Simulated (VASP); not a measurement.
# Si5Sn in VASP: notebook

Runs on Si5Sn. Level: PBE. Tasks: single point.

Everything below comes from runs of VASP 6.6.1. Logs are shortened: lines on timing, memory, paths and dates and some standing lists are left out, and cuts for length are marked.

### 1 The cell of the first run

The cell holds a disordered packing, 18 atoms: a = 7.521 Å, b = 6.927 Å, c = 7.218 Å, α = 89.19°, β = 90.40°, γ = 91.36°.

### 2 Single point, PBE

INCAR reads:

```
SYSTEM = Si5Sn
PREC = Accurate
ENCUT = 520
EDIFF = 1E-6
ISMEAR = -1
SIGMA = 0.1034
LREAL = Auto
LASPH = .True.
NELM = 100
ALGO = Normal
ISIF = 2
LWAVE = .False.
LCHARG = .True.
GGA = PE
LELF = .True.
LVHAR = .True.
ISYM = 0
NBANDS = 66
```

KPOINTS reads:

```
Automatic mesh
0
Gamma
  1 1 1
  0.25 0.25 0.25
```

POSCAR reads:

```
Si5Sn
1.0
    7.5203950000     -0.0852670000     -0.0251750000
   -0.0852670000      6.9258340000      0.0495830000
   -0.0251750000      0.0495830000      7.2173390000
Si Sn
15 3
Direct
    0.6089278169      0.3543549678      0.5359652325
    0.2705939978      0.8718104353      0.5368853018
    0.1219936396      0.7268843648      0.1598851159
    0.4268328870      0.6894690429      0.0694718059
    0.8553776053      0.1693794662      0.6943391171
    0.3004836806      0.2283163433      0.3715638225
    0.8204489215      0.8491906082      0.9778761097
    0.9646339439      0.0292595182      0.2515756687
    0.9208736641      0.8655929722      0.5534134254
   -0.0012784656      0.4991097917      0.8790800119
    0.5289236804      0.7231395410      0.3869736791
    0.0677105454      0.1493791529      0.9499477503
    0.7344616511      0.6357059605      0.6800392587
    0.2509901116      0.8589839528      0.8509551338
    0.5507702216      0.9356409341      0.8160605669
    0.8839885858      0.3885194544      0.2700080255
    0.5338602102      0.0534283167      0.1889963593
    0.3529411726      0.3813624548      0.7713365271
```

Potentials or basis: VASP PAW PBE potentials, release 64 (Si, Sn_d).

The run is started by

```console
$ cat potpaw_PBE.64/Si/POTCAR potpaw_PBE.64/Sn_d/POTCAR > POTCAR
$ mpirun -np 1 vasp_std > vasp.out
```

OUTCAR:

```text
SYSTEM = Si5Sn
   PREC = Accurate
   ENCUT = 520
   EDIFF = 1E-6
   ISMEAR = -1
   LREAL = Auto
   LASPH = .True.
   NELM = 100
   ISIF = 2
   GGA = PE
   ISYM = 0

 ion  position               nearest neighbor table
   1  0.609  0.354  0.536-  13 2.39   5 2.53  18 2.59   6 2.73  11 2.83  16 2.84  17 3.32
   2  0.271  0.872  0.537-  14 2.27  11 2.48   9 2.63   6 2.73  15 2.94   3 3.11  17 3.42
   3  0.122  0.727  0.160-   4 2.41   8 2.53  14 2.58  10 2.73   7 2.76  16 3.02   2 3.11
   4  0.427  0.689  0.069-  14 2.37   3 2.41  11 2.42  15 2.64  17 2.78  18 3.09
   5  0.855  0.169  0.694-   9 2.41  12 2.44   1 2.53  10 2.85  15 2.91   7 3.00  16 3.40
   6  0.300  0.228  0.372-  17 2.54   1 2.73   2 2.73   8 2.98  18 3.11  16 3.42
   7  0.820  0.849  0.978-  15 2.42   8 2.57  13 2.69   3 2.76  12 2.76  10 2.90   5 3.00  17 3.04

   8  0.965  0.029  0.252-  12 2.44   9 2.46   3 2.53   7 2.57  16 2.58   6 2.98  17 3.28
   9  0.921  0.866  0.553-  13 2.28   5 2.41   8 2.46   2 2.63
  10  0.999  0.499  0.879-  12 2.53  13 2.63   3 2.73   5 2.85   7 2.90  18 2.92  16 3.04  14 3.10

  11  0.529  0.723  0.387-   4 2.42   2 2.48  17 2.68  13 2.68   1 2.83
  12  0.068  0.149  0.950-   5 2.44   8 2.44  10 2.53  14 2.58   7 2.76  18 2.94  16 3.20
  13  0.734  0.636  0.680-   9 2.28   1 2.39  10 2.63  11 2.68   7 2.69  15 2.72  18 3.39
  14  0.251  0.859  0.851-   2 2.27  15 2.32   4 2.37  12 2.58   3 2.58  10 3.10
  15  0.551  0.936  0.816-  14 2.32   7 2.42   4 2.64  13 2.72  17 2.83   5 2.91   2 2.94
  16  0.884  0.389  0.270-   8 2.58   1 2.84   3 3.02  10 3.04  12 3.20   5 3.40   6 3.42  17 3.52

  17  0.534  0.053  0.189-   6 2.54  11 2.68   4 2.78  15 2.83   7 3.04   8 3.28   1 3.32   2 3.42
                            16 3.52
  18  0.353  0.381  0.771-   1 2.59  10 2.92  12 2.94   4 3.09   6 3.11  13 3.39

IMPORTANT INFORMATION: All symmetrisations will be switched off!
NOSYMM: (Re-)initialisation of all symmetry stuff for point group C_1.

----------------------------------------------------------------------------------------

                                     Primitive cell

  volume of cell :     375.8400

  direct lattice vectors                    reciprocal lattice vectors
     7.520395000 -0.085267000 -0.025175000     0.132991782  0.001634080  0.000452666
    -0.085267000  6.925834000  0.049583000     0.001634080  0.144414123 -0.000986423
    -0.025175000  0.049583000  7.217339000     0.000452666 -0.000986423  0.138563577

  length of vectors
     7.520920502  6.926536330  7.217553221     0.133002591  0.144426736  0.138567827

  position of ions in fractional coordinates (direct lattice)
     0.608927817  0.354354968  0.535965232
     0.270593998  0.871810435  0.536885302
     0.121993640  0.726884365  0.159885116
     0.426832887  0.689469043  0.069471806
[... 93 lines left out ...]
   PSTRESS=    0.0 pullay stress
   NELECT =     102.0000    total number of electrons
   NUPDOWN=      -1.0000    fix difference up-down
   EMIN   =  10.00;   EMAX   =-10.00  energy-range for DOS
   EFERMI =   0.00;   METHOD = LEGACY
   ISMEAR =    -1;   SIGMA  =   0.10  broadening in eV -4-tet -1-fermi 0-gaus
   EFERMI_NEDOS =   21; number of points for ismear=-14 and -15
   IALGO  =     38    algorithm
   IMIX   =      4    mixing-type and parameters
     AMIX     =   0.40;   BMIX     =  1.00
     AMIX_MAG =   1.60;   BMIX_MAG =  1.00
  volume/ion in A,a.u.               =      20.88       140.91
  Fermi-wavevector in a.u.,A,eV,Ry     =   1.059922  2.002962 15.285255  1.123435
  Thomas-Fermi vector in A             =   2.195285
   LORBIT       =      0    0 simple, 1 ext, 2 COOP (PROOUT), +10 PAW based schemes
   GGA     = PE    functional components
   LHFCALC =     F    Hartree Fock is set to
   AEXX    =    0.0000 exact exchange contribution
   IVDW    =     0    specifies the selected vdW correction
   LEPSILON=     F    determine dielectric tensor
   LRPA    =     F    only Hartree local field effects (RPA)
 non-spin polarized calculation
  energy-cutoff  :      520.00
  volume of cell :      375.84
 maximum number of plane-waves:     10128
 NGX is ok and might be reduce to    56
   NGX = 27   NGY = 25   NGZ = 27

 number of electron     102.0000002 magnetization

 Free energy of the ion-electron system (eV)
  ---------------------------------------------------
  ext. energy  EPLUGINS =         0.00000000
  ---------------------------------------------------
  free energy    TOTEN  =       -83.07194922 eV

  energy without entropy =      -82.82710504  energy(sigma->0) =      -82.94952713

 E-fermi :   6.6639     XC(G=0):  -9.8045

 val. band max:        6.5122510881   @ k =   0.2500   0.2500   0.2500
 cond. band min:       6.8118758195   @ k =   0.2500   0.2500   0.2500
 fundamental gap:      0.2996247314
 Fermi energy:         6.6639215658

 k-point     1 :       0.2500    0.2500    0.2500
  band No.  band energies     occupation
      1     -15.0313      2.00000
      2     -15.0155      2.00000
      3     -15.0041      2.00000
      4     -14.9908      2.00000
      5     -14.9830      2.00000
      6     -14.8570      2.00000
[... 55 lines left out ...]
     62       8.9372      0.00000
     63       9.1197      0.00000
 [bands above 63 left out]

------------------------ aborting loop because EDIFF is reached ----------------------------------------

  FORCE on cell =-STRESS in cart. coord.  units (eV):
  Direction    XX          YY          ZZ          XY          YZ          ZX
  --------------------------------------------------------------------------------------
  -------------------------------------------------------------------------------------
  Total       -2.8861945      1.6538815     -1.8297832     10.7531069     10.0698650      0.4737833
  in kB      -12.3036271      7.0503707     -7.8002264     45.8396748     42.9270665      2.0197021
  external PRESSURE =      -4.3511609 kB  Pullay stress =       0.0000000 kB

 VOLUME and BASIS-vectors are now :
 -----------------------------------------------------------------------------
  energy-cutoff  :      520.00
  volume of cell :      375.84
      direct lattice vectors                 reciprocal lattice vectors
     7.520395000 -0.085267000 -0.025175000     0.132991782  0.001634080  0.000452666
    -0.085267000  6.925834000  0.049583000     0.001634080  0.144414123 -0.000986423
    -0.025175000  0.049583000  7.217339000     0.000452666 -0.000986423  0.138563577

 POSITION                                       TOTAL-FORCE (eV/Angst)
 -----------------------------------------------------------------------------------
      4.53567      2.42886      3.87048         0.382107     -0.110338     -0.709672
      1.94712      6.04156      3.91130        -0.634265      0.794575     -1.308023
      0.85144      5.03181      1.18692        -0.658336     -0.761791     -0.366040
      3.14941      4.74220      0.52484         0.396875     -1.648178     -0.543934
      6.40085      1.13459      4.99814        -0.341694     -0.547617      0.234444
      2.23093      1.57408      2.68546        -0.913623     -0.130888      1.752625
[... 10 lines left out ...]
      4.00553      0.33389      1.35326         1.235998      1.042083     -0.842832
      2.60232      2.64940      5.57702        -0.913873      0.462969      0.957568
 -----------------------------------------------------------------------------------
    total drift:                                0.007560      0.006350     -0.004289

  FREE ENERGIE OF THE ION-ELECTRON SYSTEM (eV)
  ---------------------------------------------------
  free  energy   TOTEN  =       -83.0719492243 eV

  energy  without entropy=      -82.8271050391  energy(sigma->0) =      -82.94952713
```

OSZICAR:

```text
N       E                     dE             d eps       ncg     rms          rms(c)
DAV:   1     0.760800763922E+03    0.76080E+03   -0.41635E+04   132   0.161E+03
DAV:   2     0.522845475171E+02   -0.70852E+03   -0.68016E+03   132   0.370E+02
DAV:   3    -0.750199954272E+02   -0.12730E+03   -0.12115E+03   158   0.154E+02
DAV:   4    -0.844993216664E+02   -0.94793E+01   -0.91671E+01   168   0.380E+01
DAV:   5    -0.848467400699E+02   -0.34742E+00   -0.34297E+00   192   0.730E+00    0.111E+01
DAV:   6    -0.832173276618E+02    0.16294E+01   -0.34549E+00   168   0.737E+00    0.623E+00
DAV:   7    -0.830858457991E+02    0.13148E+00   -0.15444E+00   176   0.343E+00    0.237E+00
DAV:   8    -0.830728779015E+02    0.12968E-01   -0.15157E-01   168   0.171E+00    0.877E-01
DAV:   9    -0.830717336973E+02    0.11442E-02   -0.18768E-02   160   0.546E-01    0.287E-01
DAV:  10    -0.830718063956E+02   -0.72698E-04   -0.26537E-03   160   0.218E-01    0.145E-01
DAV:  11    -0.830719334346E+02   -0.12704E-03   -0.50125E-04   168   0.808E-02    0.482E-02
DAV:  12    -0.830719441298E+02   -0.10695E-04   -0.55741E-05   176   0.307E-02    0.195E-02
DAV:  13    -0.830719490721E+02   -0.49423E-05   -0.12596E-05   152   0.161E-02    0.537E-03
DAV:  14    -0.830719492243E+02   -0.15218E-06   -0.14053E-06    96   0.559E-03
   1 F= -.83071949E+02 E0= -.82949527E+02  d E =-.244844E+00
```

stdout:

```text
POSCAR found type information on POSCAR SiSn
 POSCAR found :  2 types and      18 ions
 scaLAPACK will be used
 LDA part: xc-table for (Slater+PW92), standard interpolation
 POSCAR, INCAR and KPOINTS ok, starting setup
 FFT: planning ... GRIDC
 FFT: planning ... GRID_SOFT
 FFT: planning ... GRID
 WAVECAR not read
 entering main loop
```

Run time: 99 s. Hardware: 1 thread of Intel Xeon 8259CL, shared host; peak memory 0.36 GiB.

What came out:

* Free energy: -83.0719 eV
* Pressure: -0.4 GPa
* Largest force: 1.981 eV/Å

Forces on the atoms (eV/Å):
```
Si   0.382 -0.110 -0.710
Si  -0.634  0.795 -1.308
Si  -0.658 -0.762 -0.366
Si   0.397 -1.648 -0.544
Si  -0.342 -0.548  0.234
Si  -0.914 -0.131  1.753
Si   0.542  0.099  0.238
Si   0.322 -1.624  0.155
Si   1.201  1.095 -0.923
Si  -0.028  0.319  0.280
Si   0.081 -0.442  1.060
Si  -0.019 -0.357 -0.193
Si  -0.470 -0.070  0.353
Si  -1.659  0.166  0.532
Si   1.556  0.150 -0.391
Sn  -0.079  1.564 -0.285
Sn   1.236  1.042 -0.843
Sn  -0.914  0.463  0.958
```

Caveat: the k points lie up to 0.91 Å⁻¹ apart, too coarse for converged energies, forces and pressures; the atoms stand as in a frame of molecular dynamics; spin-orbit coupling is left out, which moves the levels of the heavy elements.

### 3 Single point, PBE

INCAR reads:

```
PREC     = Accurate       # precision mode
ENCUT    = 520            # plane-wave cutoff, eV
EDIFF    = 1E-6           # SCF threshold, eV
ISMEAR   = -1             # smearing method
SIGMA    = 0.1034         # smearing width, eV
LREAL    = Auto         
LASPH    = T              # aspherical terms in the spheres
NELM     = 100            # most SCF steps
ALGO     = Normal         # electronic algorithm
ISIF     = 2              # what is computed and relaxed
LWAVE    = F              # write WAVECAR
LCHARG   = F              # write CHGCAR
GGA      = PE             # functional
ISYM     = 0            
NBANDS   = 66             # bands
```

KPOINTS is that of step 2.

POSCAR reads:

```
Si5Sn
1.0
    7.5203950000     -0.0852670000     -0.0251750000
   -0.0852670000      6.9258340000      0.0495830000
   -0.0251750000      0.0495830000      7.2173390000
Si Sn
15 3
Direct
    0.5673245059      0.3747291802      0.4976899654
    0.2876796675      0.8676665727      0.5565603644
    0.1023367638      0.6977107610      0.1738305122
    0.4053212550      0.6520758077      0.0913363066
    0.7658895608      0.1888518130      0.7308915973
    0.2744753419      0.1994665473      0.4819493399
    0.7734710372      0.8023059566      1.0212710525
    0.9411662546     -0.0136464908      0.2391495667
    0.9917121214      0.9046242555      0.5510737916
   -0.0128186427      0.5068736213      0.9007408376
    0.5551161272      0.7111252199      0.4174789804
    0.0184084283      0.1537141889      0.9740974924
    0.7393873104      0.6396030080      0.6807389316
    0.1492162431      0.8869945043      0.8747458960
    0.5368250818      0.9296681597      0.7955370858
    0.8756900750      0.4279604097      0.2946717532
    0.5467696860      0.0708698879      0.1824885855
    0.3064144597      0.4075362022      0.7885355138
```

Potentials or basis: VASP PAW PBE potentials, release 64 (Si, Sn_d).

The run is started by

```console
$ cat potpaw_PBE.64/Si/POTCAR potpaw_PBE.64/Sn_d/POTCAR > POTCAR
$ mpirun -np 1 vasp_std > vasp.out
```

OUTCAR:

```text
PREC = Accurate
   ENCUT = 520
   EDIFF = 1E-6
   ISMEAR = -1
   LREAL = Auto
   LASPH = T
   NELM = 100
   ISIF = 2
   GGA = PE
   ISYM = 0

 ion  position               nearest neighbor table
   1  0.567  0.375  0.498-  11 2.40   6 2.49   5 2.59  13 2.59  16 2.77  18 2.90  17 3.12
   2  0.288  0.868  0.557-   9 2.25   6 2.36  11 2.53  14 2.53  15 2.57
   3  0.102  0.698  0.174-   4 2.39   8 2.42  10 2.53  14 2.53  16 2.64   7 2.81
   4  0.405  0.652  0.091-   3 2.39  11 2.64  18 2.87  14 2.97   7 2.98  15 3.01  17 3.14
   5  0.766  0.189  0.731-  15 2.50  12 2.59   1 2.59   9 2.95  10 3.00
[... 253 lines left out ...]
  Total       -3.4871230      2.9581814     -4.9353720     11.1771784     10.8659826      4.2175216
  in kB      -14.8653393     12.6105017    -21.0391146     47.6474591     46.3208551     17.9789728
  external PRESSURE =      -7.7646507 kB  Pullay stress =       0.0000000 kB

 VOLUME and BASIS-vectors are now :
 -----------------------------------------------------------------------------
  energy-cutoff  :      520.00
  volume of cell :      375.84
      direct lattice vectors                 reciprocal lattice vectors
     7.520395000 -0.085267000 -0.025175000     0.132991782  0.001634080  0.000452666
    -0.085267000  6.925834000  0.049583000     0.001634080  0.144414123 -0.000986423
    -0.025175000  0.049583000  7.217339000     0.000452666 -0.000986423  0.138563577

 POSITION                                       TOTAL-FORCE (eV/Angst)
 -----------------------------------------------------------------------------------
      4.22202      2.57161      3.59629         0.175271     -0.709498      0.560868
      2.07547      6.01238      4.05266         0.916459      0.007226      0.299714
      0.70575      4.83212      1.28661         0.874418     -0.260429     -0.143477
      2.99028      4.48614      0.68133         0.508773      0.205911     -0.192318
      5.72529      1.27889      5.26517         0.834364     -0.319028     -0.090599
      2.03502      1.38197      3.48137        -0.065622     -0.416760     -0.953625
[... 10 lines left out ...]
      4.10129      0.45326      1.30683        -0.495492      0.644536     -0.054877
      2.24976      2.83550      5.70362         0.460431      0.203804      0.327859
 -----------------------------------------------------------------------------------
    total drift:                               -0.016319      0.005147     -0.014789

  FREE ENERGIE OF THE ION-ELECTRON SYSTEM (eV)
  ---------------------------------------------------
  free  energy   TOTEN  =       -83.5902634619 eV

  energy  without entropy=      -83.4168837457  energy(sigma->0) =      -83.50357360
```

stdout:

```text
POSCAR found type information on POSCAR SiSn
 POSCAR found :  2 types and      18 ions
 scaLAPACK will be used
 LDA part: xc-table for (Slater+PW92), standard interpolation
 POSCAR, INCAR and KPOINTS ok, starting setup
 FFT: planning ... GRIDC
 FFT: planning ... GRID_SOFT
 FFT: planning ... GRID
 WAVECAR not read
 entering main loop
```

Run time: 91 s. Hardware: 1 thread of Intel Xeon 8259CL, shared host; peak memory 0.36 GiB.

Results:

| Quantity | Value |
| --- | --- |
| Free energy | -83.5903 eV |
| Pressure | -0.8 GPa |
| Largest force | 2.198 eV/Å |

Forces in eV/Å, atoms in the order of the input:
```
Si   0.175 -0.709  0.561
Si   0.916  0.007  0.300
Si   0.874 -0.260 -0.143
Si   0.509  0.206 -0.192
Si   0.834 -0.319 -0.091
Si  -0.066 -0.417 -0.954
Si  -0.662 -0.485 -0.462
Si   0.011  0.266  0.990
Si  -2.088  0.479  0.491
Si  -0.798  0.312  0.081
Si  -0.424  0.258 -0.462
Si  -0.926  1.732 -0.724
Si   1.171  0.502 -0.091
Si   1.099 -1.541 -0.713
Si  -0.185 -0.313  1.016
Sn  -0.407 -0.566  0.120
Sn  -0.495  0.645 -0.055
Sn   0.460  0.204  0.328
```

Stress tensor (GPa, compression positive):
```
-1.49  4.76  1.80
 4.76  1.26  4.63
 1.80  4.63 -2.10
```

Caveat: the k points lie up to 0.91 Å⁻¹ apart, too coarse for converged energies, forces and pressures; the atoms stand as in a frame of molecular dynamics; spin-orbit coupling is left out, which moves the levels of the heavy elements.
